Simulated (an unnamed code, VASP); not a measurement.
## MnSe (NiAs prototype) in two plane-wave programs

Aim: how closely do two programs agree when they are given the same cell, functional and k mesh? The cell is invented: As first built, before any earlier steps moved the atoms or strained the cell (in the runner's words): NiAs prototype, lattice guessed from radii. It may not be a known or stable phase. The cell is taken from a series of runs on this material, whose earlier steps may have relaxed, scaled, displaced or heated it; both programs get it as it stands.

Main program and level: unnamed code; plane waves, with VASP 6.6.1 beside it; PBE, DFT+U.

In doubt: warnings of the run leave room for a lower electronic state (step 3), so energies may not be the lowest and differences between runs may mislead.

## 1. Starting point

It takes space group P6_3/mmc (No. 194, hexagonal). Conventional cell: a = 3.826 Å, b = 3.826 Å, c = 5.929 Å, α = 90.00°, β = 90.00°, γ = 120.00°. Nearest to Mn lie 6 Se at 2.66 Å and 2 Mn at 2.96 Å. Se has 6 Mn at 2.66 Å nearest. As first built, before any earlier steps moved the atoms or strained the cell (in the runner's words): NiAs prototype, lattice guessed from radii. Farther neighbours and most contacts between anions are not listed.

As a file:

```cif
data_structure
_symmetry_space_group_name_H-M 'P 1'
_symmetry_Int_Tables_number 1
_cell_length_a 3.8255
_cell_length_b 3.8255
_cell_length_c 5.9295
_cell_angle_alpha 90.000
_cell_angle_beta 90.000
_cell_angle_gamma 120.000
_cell_volume 75.15
loop_
_atom_site_label
_atom_site_type_symbol
_atom_site_fract_x
_atom_site_fract_y
_atom_site_fract_z
_atom_site_occupancy
Mn1 Mn 0.00000 0.00000 0.00000 1
Mn2 Mn 0.00000 0.00000 0.50000 1
Se3 Se 0.33333 0.66667 0.25000 1
Se4 Se 0.66667 0.33333 0.75000 1
```

## 2. VASP: relaxation of cell and atoms, PBE, DFT+U

The relaxed volume is the usual yardstick between codes: in a stiff, nearly cubic crystal its relative difference is about their pressure difference at one cell divided by the bulk modulus.

Lines of VASP's logs that name or quote its potential files are left out.

Contents of INCAR:

```
  ALGO = Normal
  EDIFF = 1E-6
  EDIFFG = -0.01
  ENCUT = 600
  GGA = PE
  IBRION = 2
  ISIF = 3
  ISMEAR = -1
  ISPIN = 2
  LASPH = True
  LCHARG = False
  LDAU = True
  LDAUJ = 0 0
  LDAUL = 2 -1
  LDAUPRINT = 1
  LDAUTYPE = 2
  LDAUU = 3.2 0
  LMAXMIX = 4
  LORBIT = 11
  LREAL = False
  LWAVE = False
  MAGMOM = 4.5 4.5 0 0
  NELM = 150
  NSW = 60
  PREC = Accurate
  SIGMA = 0.05
```

Contents of POSCAR:

```
MnSe
1.0
    3.8255114420     -0.0000288680      0.0000000000
   -1.9127307210      3.3130045250      0.0000000000
    0.0000000000      0.0000000000      5.9295000000
Mn Se
2 2
Direct
    0.0000000000      0.0000000000      0.0000000000
    0.0000000000      0.0000000000      0.5000000000
    0.3333333330      0.6666666670      0.2500000000
    0.6666666670      0.3333333330      0.7500000000
```

Contents of KPOINTS:

```
k-points
0
Gamma
  7 7 4
```

The projector-augmented-wave data sets are Mn_pv and Se (PBE family, release 64).

Started as:

```bash
$ mpirun -np 1 vasp_std > vasp.out
```

Numbers of over 12 decimals in the logs are rounded to 6 here.

The log of the run:

```text
[banner, memory and clock lines left out]
POSCAR found type information on POSCAR MnSe
 POSCAR found :  2 types and       4 ions
 LDA part: xc-table for (Slater+PW92), standard interpolation
 POSCAR, INCAR and KPOINTS ok, starting setup
 FFT: planning ... GRIDC
 FFT: planning ... GRID_SOFT
 FFT: planning ... GRID
 WAVECAR not read
 entering main loop
N       E                     dE             d eps       ncg     rms          rms(c)
DAV:   1     0.407431753567E+03    0.40743E+03   -0.22174E+04  2776   0.159E+03
DAV:   2     0.542808749557E+01   -0.40200E+03   -0.38352E+03  2712   0.431E+02
DAV:   3    -0.227851027960E+02   -0.28213E+02   -0.27378E+02  3040   0.117E+02
DAV:   4    -0.235392486341E+02   -0.75415E+00   -0.75122E+00  3060   0.182E+01
DAV:   5    -0.235486294037E+02   -0.93808E-02   -0.93783E-02  2936   0.239E+00    0.143E+01
DAV:   6    -0.233909318296E+02    0.15770E+00   -0.11991E+01  2896   0.357E+01    0.144E+01
DAV:   7    -0.240194826352E+02   -0.62855E+00   -0.15811E+00  2788   0.924E+00    0.854E+00
DAV:   8    -0.240196673499E+02   -0.18471E-03   -0.17521E-01  2944   0.415E+00    0.466E+00
DAV:   9    -0.240292937362E+02   -0.96264E-02   -0.27818E-02  2824   0.165E+00    0.586E-01
DAV:  10    -0.240354300749E+02   -0.61363E-02   -0.57515E-03  3044   0.843E-01    0.187E-01
DAV:  11    -0.240355580374E+02   -0.12796E-03   -0.92121E-04  2964   0.224E-01    0.897E-02
DAV:  12    -0.240355462833E+02    0.11754E-04   -0.16623E-04  2924   0.101E-01    0.525E-02
DAV:  13    -0.240355702063E+02   -0.23923E-04   -0.33292E-05  2848   0.383E-02    0.303E-02
DAV:  14    -0.240355726628E+02   -0.24566E-05   -0.29177E-06  2596   0.128E-02    0.125E-02
DAV:  15    -0.240355716818E+02    0.98104E-06   -0.33915E-06  2824   0.947E-03
   1 F= -.24035572E+02 E0= -.24033046E+02  d E =-.240356E+02  mag=     9.9117
[... from here on, the cycles between the ionic steps are left out ...]
   2 F= -.24386446E+02 E0= -.24386421E+02  d E =-.350875E+00  mag=     9.9997
   3 F= -.24422383E+02 E0= -.24422341E+02  d E =-.386812E+00  mag=     9.9998
   4 F= -.24422232E+02 E0= -.24422185E+02  d E =-.386660E+00  mag=     9.9997
   5 F= -.24441039E+02 E0= -.24441000E+02  d E =-.188067E-01  mag=     9.9998
   6 F= -.24447778E+02 E0= -.24447743E+02  d E =-.255460E-01  mag=     9.9998
   7 F= -.24447795E+02 E0= -.24447760E+02  d E =-.255632E-01  mag=     9.9998
   8 F= -.24447881E+02 E0= -.24447847E+02  d E =-.256494E-01  mag=     9.9998
   9 F= -.24447938E+02 E0= -.24447908E+02  d E =-.569908E-04  mag=     9.9998
       N       E                     dE             d eps       ncg     rms          rms(c)
DAV:   1    -0.244483613309E+02   -0.42235E-03   -0.76842E-03  2908   0.981E-01    0.201E-01
DAV:   2    -0.244479580328E+02    0.40330E-03   -0.11259E-03  2884   0.433E-01    0.172E-01
DAV:   3    -0.244479671688E+02   -0.91360E-05   -0.63254E-05  2832   0.597E-02    0.452E-02
DAV:   4    -0.244479566437E+02    0.10525E-04   -0.16632E-05  2812   0.218E-02    0.260E-02
DAV:   5    -0.244479546175E+02    0.20263E-05   -0.62921E-06  2788   0.137E-02    0.986E-03
DAV:   6    -0.244479545405E+02    0.76977E-07   -0.52433E-07  1404   0.682E-03
  10 F= -.24447955E+02 E0= -.24447922E+02  d E =-.730468E-04  mag=     9.9998
[... lines that VASP prints between these steps are left out, but for these:]
 ZBRENT: interpolating
 ZBRENT: accuracy reached
 ZBRENT: extrapolating
 ZBRENT: extrapolating
 ZBRENT: bracketing found
 ZBRENT: accuracy reached
 reached required accuracy - stopping structural energy minimisation
```

From OUTCAR (step 2):

```text
 ion  position               nearest neighbor table
   1  0.000  0.000  0.000-   3 2.66   4 2.66   4 2.66   3 2.66   4 2.66   3 2.66   2 2.96   2 2.96

   2  0.000  0.000  0.500-   3 2.66   4 2.66   4 2.66   3 2.66   4 2.66   3 2.66   1 2.96   1 2.96

   3  0.333  0.667  0.250-   1 2.66   2 2.66   1 2.66   2 2.66   1 2.66   2 2.66
   4  0.667  0.333  0.750-   1 2.66   2 2.66   1 2.66   2 2.66   1 2.66   2 2.66

The overall configuration has the point symmetry D_3d.
 The point group associated with its full space group is D_6h.

----------------------------------------------------------------------------------------

  volume of cell :      75.1498

  direct lattice vectors                    reciprocal lattice vectors
     3.825511442 -0.000028868  0.000000000     0.261404095  0.150919095  0.000000000
    -1.912730721  3.313004525  0.000000000     0.000002278  0.301842134  0.000000000
     0.000000000  0.000000000  5.929500000     0.000000000  0.000000000  0.168648284

 Following reciprocal coordinates:
            Coordinates               Weight
  0.000000  0.000000  0.000000      1.000000
  0.142857  0.000000  0.000000      6.000000
  0.285714  0.000000  0.000000      6.000000
  0.428571 -0.000000  0.000000      6.000000
[...]
8      -8.1890      1.00000
      9       1.0198      1.00000
     10       1.0198      1.00000
     11       2.6999      1.00000
     12       2.6999      1.00000
     13       3.0491      1.00000
     14       3.0491      1.00000
     15       6.6991      0.00000
     16       6.6991      0.00000
     17       6.8961      0.00000
     18       6.8961      0.00000
     19       6.9939      0.00000
     20       6.9939      0.00000
     21       7.6070      0.00000
     22       7.6070      0.00000
     23       7.9720      0.00000
     24       7.9720      0.00000
     25       9.9999      0.00000
     26       9.9999      0.00000
     27      11.5850      0.00000
     28      11.5850      0.00000

 k-point    19 :       0.2857    0.0000    0.5000
  band No.  band energies     occupation
      1     -41.2450      1.00000
      2     -41.2450      1.00000
      3     -41.2434      1.00000
      4     -41.2434      1.00000
      5     -41.2405      1.00000
      6     -41.2405      1.00000
      7      -7.9228      1.00000
      8      -7.9228      1.00000
      9       0.4972      1.00000
     10       0.4972      1.00000
     11       2.2728      1.00000
     12       2.2728      1.00000
     13       2.7730      1.00000
     14       2.7730      1.00000
     15       6.3462      0.00000
     16       6.3462      0.00000
     17       7.1426      0.00000
     18       7.1426      0.00000
     19       7.1770      0.00000
     20       7.1770      0.00000
     21       7.6752      0.00000
     22       7.6752      0.00000
     23       8.0135      0.00000
     24       8.0135      0.00000
     25       9.4841      0.00000
     26       9.4841      0.00000
     27      12.1875      0.00000
     28      12.1875      0.00000

 k-point    20 :       0.4286   -0.0000    0.5000
  band No.  band energies     occupation
      1     -41.2462      1.00000
      2     -41.2462      1.00000
      3     -41.2437      1.00000
      4     -41.2437      1.00000
      5     -41.2404      1.00000
      6     -41.2404      1.00000
      7      -7.6822      1.00000
      8      -7.6822      1.00000
      9      -0.1295      1.00000
     10      -0.1295      1.00000
     11       2.2717      1.00000
     12       2.2717      1.00000
     13       2.5733      1.00000
     14       2.5733      1.00000
     15       6.2377      0.00000
     16       6.2377      0.00000
     17       7.4032      0.00000
     18       7.4032      0.00000
     19       7.4168      0.00000
     20       7.4168      0.00000
     21       7.8201      0.00000
     22       7.8201      0.00000
     23       7.8447      0.00000
     24       7.8447      0.00000
     25       8.5316      0.00000
     26       8.5316      0.00000
     27      11.8090      0.00000
     28      11.8090      0.00000

 k-point    21 :       0.1429    0.1429    0.5000
  band No.  band energies     occupation
      1     -41.2445      1.00000
      2     -41.2445      1.00000
      3     -41.2434      1.00000
      4     -41.2434      1.00000
      5     -41.2406      1.00000
      6     -41.2406      1.00000
      7      -8.0004      1.00000
      8      -8.0004      1.00000
      9       0.7317      1.00000
     10       0.7317      1.00000
     11       2.3544      1.00000
     12       2.3544      1.00000
     13       2.6986      1.00000
     14       2.6986      1.00000
     15       6.5786      0.00000
     16       6.5786      0.00000
     17       6.8713      0.00000
     18       6.8713      0.00000
     19       7.1995      0.00000
     20       7.1995      0.00000
     21       7.6199      0.00000
     22       7.6199      0.00000
     23       8.0813      0.00000
     24       8.0813      0.00000
     25      10.2857      0.00000
     26      10.2857      0.00000
     27      11.4168      0.00000
     28      11.4168      0.00000

------------------------ aborting loop because EDIFF is reached ----------------------------------------

  FORCE on cell =-STRESS in cart. coord.  units (eV):
  Direction    XX          YY          ZZ          XY          YZ          ZX
  --------------------------------------------------------------------------------------
  augment   188.08402   188.08408   188.28395     0.00006    -0.00000     0.00000
  -------------------------------------------------------------------------------------
  Total        0.0287328      0.0287328     -0.0106712     -0.0000000      0.0000000      0.0000000
  in kB        0.5369789      0.5369789     -0.1994315     -0.0000000      0.0000000      0.0000000
  external PRESSURE =       0.2915088 kB  Pullay stress =       0.0000000 kB

 VOLUME and BASIS-vectors are now :
 -----------------------------------------------------------------------------
  energy-cutoff  :      600.00
  volume of cell :       85.73
      direct lattice vectors                 reciprocal lattice vectors
     3.906574154 -0.000029480  0.000000000     0.255979873  0.147787473 -0.000000000
    -1.953261547  3.383207199 -0.000000000     0.000002230  0.295578810 -0.000000000
     0.000000000  0.000000000  6.486462220     0.000000000  0.000000000  0.154167243

 POSITION                                       TOTAL-FORCE (eV/Angst)
 -----------------------------------------------------------------------------------
      0.00000     -0.00000      0.00000        -0.000000      0.000000     -0.000000
      0.00000      0.00000      3.24323        -0.000000      0.000000     -0.000000
      0.00002      2.25546      1.62162        -0.000000      0.000000     -0.000000
      1.95330      1.12772      4.86485         0.000000     -0.000000      0.000000
 -----------------------------------------------------------------------------------
    total drift:                               -0.000000      0.000000      0.000000

  FREE ENERGIE OF THE ION-ELECTRON SYSTEM (eV)
  ---------------------------------------------------
  free  energy   TOTEN  =       -24.4479545405 eV

  energy  without entropy=      -24.4478903085  energy(sigma->0) =      -24.44792242

 reached required accuracy - stopping structural energy minimisation

 total charge
# of ion       s       p       d       tot
------------------------------------------
    1        0.218   6.152   4.875  11.245
    2        0.218   6.152   4.875  11.245
    3        1.444   2.420   0.020   3.885
    4        1.444   2.420   0.020   3.885
--------------------------------------------------
tot          3.324  17.145   9.790  30.259

 magnetization (x)
# of ion       s       p       d       tot
------------------------------------------
    1        0.047   0.035   4.484   4.567
    2        0.047   0.035   4.484   4.567
    3        0.021   0.062   0.009   0.093
    4        0.021   0.062   0.009   0.093
--------------------------------------------------
tot          0.138   0.196   8.987   9.320

[... 3 further parts left out ...]
```

CONTCAR:

```
MnSe
   1.00000000000000
     3.9065741542675059   -0.0000294797232793    0.0000000000000000
    -1.9532615473910933    3.3832071989705903   -0.0000000000000000
     0.0000000000000000    0.0000000000000000    6.4864622203385007
  Mn              Se
     2     2
Direct
     0.0000000000000000    0.0000000000000000    0.0000000000000000
     0.0000000000000000    0.0000000000000000    0.5000000000000000
     0.3333333329999988    0.6666666670000012    0.2500000000000000
     0.6666666670000012    0.3333333329999988    0.7500000000000000
```

[end of part 1 of 2]

[Lines on the potential files, build, host, timing and source positions are cut from VASP's logs without a mark.]

[Logs are printed without paths, hosts, clocks, repeated set-up lines and the standing remarks that a program may print on its own settings, such as how far it seeks lower states.]

[Hosts, paths, dates, database ids (printed as entryN), source tags and the programs' standing remarks are cut or masked in the printed files.]

[VASP runs that did not converge can be left out without a line of their own.]
